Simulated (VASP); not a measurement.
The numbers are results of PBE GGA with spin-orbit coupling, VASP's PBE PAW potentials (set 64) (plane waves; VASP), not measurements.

The input files of a VASP run:

File POSCAR:
```
As
1
    3.7241950000    -1.8363760000     0.0000000000
    3.7241950000     1.8363760000     0.0000000000
    2.7524180000     0.0000000000     3.1656810000
As
2
Direct
  0.2270000000   0.2270000000   0.2270000000
  0.7764260000   0.7764260000   0.7730000000
```

### INCAR
```
# general
SYSTEM      =  As
PREC        =  Accurate
ENCUT       =  400
LREAL       =  .False.
LASPH       =  .True.

# electronic loop
EDIFF       =  1E-6
NELM        =  100
ALGO        =  Normal
LMAXMIX     =  4

# smearing
ISMEAR      =  1
SIGMA       =  0.1

# functional
GGA         =  PE
GGA_COMPAT  =  .False.

# spin
MAGMOM      =  6*0
LSORBIT     =  .True.

# ions
ISIF        =  2

# output
LWAVE       =  .False.
LCHARG      =  .False.
```

**KPOINTS**
```
kpoints
0
gamma
 11 11 10
```

POTCAR, in this order: As (PBE.64 set). Program: vasp_ncl.

**Question.** What will the output report for the number of irreducible k-points (NKPTS), number of bands (NBANDS), largest plane-wave count, number of space-group operations, FFT grid (NGX, NGY, NGZ)?

**Answer.** 
```yaml
number of irreducible k-points (NKPTS): 336
number of bands (NBANDS): 18
largest_plane_wave_count: 1594
number_of_space_group_operations: 4
FFT grid (NGX, NGY, NGZ): 28 × 28 × 28
```

The crystal is As in a distorted a7 structure: the cell is strained and an atom is displaced, which lowers the symmetry to C2/m. The cell was not relaxed at this level. The run is one of a series of settings (GGA_COMPAT = .FALSE., LSORBIT = .TRUE., MAGMOM = 0 0 0 0 0 0, program vasp_ncl against the base run), some of them coarse on purpose.
